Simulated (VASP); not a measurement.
ZnSnAs2 (space group R3m): computed properties

Calculation: PBEsol GGA, VASP's PBE PAW potentials (set 64) (plane waves; VASP).

For ZnSnAs2, the space group is R3m (160). The cell is a = b = 4.1389 Å, c = 20.1939 Å, α = β = 90.00°, γ = 120.00°. The volume per atom comes out as 24.97 Å³/atom, the band gap (over mesh and band path) is none (metal, semimetal or under 0.01 eV) and the band gap with spin-orbit coupling comes out as none (metallic). The density comes out as 5.55 g/cm³.

```cif
data_As6Sn3Zn3
_chemical_formula_sum 'Zn3 Sn3 As6'
_space_group_name_H-M_alt 'R3m :H'
_space_group_IT_number 160
_space_group_name_Hall 'R 3 -2"'
_cell_length_a 4.13890
_cell_length_b 4.13890
_cell_length_c 20.19389
_cell_angle_alpha 90.000
_cell_angle_beta 90.000
_cell_angle_gamma 120.000
loop_
_atom_site_label
_atom_site_type_symbol
_atom_site_symmetry_multiplicity
_atom_site_Wyckoff_symbol
_atom_site_fract_x
_atom_site_fract_y
_atom_site_fract_z
_atom_site_occupancy
Zn1 Zn 3 a 0.00000 0.00000 0.63500 1
Sn1 Sn 3 a 0.00000 0.00000 0.11697 1
As1 As 3 a 0.00000 0.00000 0.98931 1
As2 As 3 a 0.00000 0.00000 0.50870 1
```
(The calculation used a cell of 4 atoms; values per cell refer to that cell.)

Unless said otherwise, spin-orbit coupling is left out, though it shifts the bands of the heavy elements here.

The structure comes from a computed database's ZnSnAs2 entry (R3m); it is a different ordering from the known chalcopyrite phase, which is a semiconductor. PBEsol underestimates gaps and can close small ones, so the missing gap here doesn't show that ZnSnAs2 is a metal. It was relaxed first, which changed the volume by -5 %. Symmetry was kept, so distortions that lower it aren't found.
